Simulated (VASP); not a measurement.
Here is the system:

```xyz
2
Lattice="0.0000 2.2672 2.2672 2.2672 0.0000 2.2672 2.2672 2.2672 0.0000" Properties=species:S:1:pos:R:3 pbc="T T T"
Hf     0.0000     0.0000     0.0000
N      2.2672     2.2672     2.2672
```

Level of theory: PBE GGA, VASP's PBE PAW potentials (set 64) (plane waves; VASP). Settings: 600 eV cut-off, 14×14×14 Γ-centred mesh, first-order Methfessel-Paxton smearing of 0.10 eV, potentials Hf_pv N.

Each row applies one change to this cell, which was relaxed at other settings and keeps the small stress of the first row; at a fixed cut-off the stress holds a Pulay part, so it need not integrate to ΔE exactly. Stress is in GPa, positive when the cell is compressed.

```csv
change,ΔE (meV/atom),σxx,σyy,σzz,"largest shear component, with its sign (GPa)",largest force (eV/Å)
none,0.0,-0.07,-0.07,-0.07,0.00,0.000
atom 2 (N) moved by -0.075 Å along x,16.3,1.92,0.07,0.07,0.00,0.854
atom 2 (N) moved by 0.075 Å along x,16.3,1.92,0.07,0.07,0.00,0.854
atom 2 (N) moved by -0.100 Å along y,28.7,0.14,3.53,0.14,0.00,1.133
biaxial strain of -2.0 % in the xy plane,22.4,15.90,15.90,4.65,0.00,0.000
atom 2 (N) moved by 0.100 Å along z,28.7,0.14,0.14,3.53,0.00,1.133
uniaxial strain of +1.0 % along x,1.9,-5.55,-1.19,-1.19,0.00,0.000
```

Failed runs are left out, and for metals the shear rows, which the mesh's noise covers.

The compound is HfN in the rock salt structure. The electron count is odd and the run is not spin-polarised, which forces a metal.
